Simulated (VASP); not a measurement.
Given:

```xyz
2
Lattice="0.0000 2.9850 2.9850 2.9850 0.0000 2.9850 2.9850 2.9850 0.0000" Properties=species:S:1:pos:R:3 pbc="T T T"
Eu     0.0000     0.0000     0.0000
S      2.9850     2.9850     2.9850
```

Level of theory: PBE GGA, VASP's PBE PAW potentials (set 64) (plane waves; VASP). Settings: 400 eV cut-off, 7×7×7 Γ-centred mesh, Gaussian smearing of 0.050 eV, potentials Eu_2 S.

The 4f electrons are frozen in the core of the lanthanide potential, so 4f levels, which can set the real gap, and their magnetism are missing.

### Question
Give the stress tensor in GPa (positive for a compressed cell).

### Answer

```
-2.46   0.00   0.00
 0.00  -2.46   0.00
 0.00   0.00  -2.46
```
The pressure is its mean diagonal, -2.46 GPa.

The compound is EuS in the rock salt structure. The cell was not relaxed at this level.
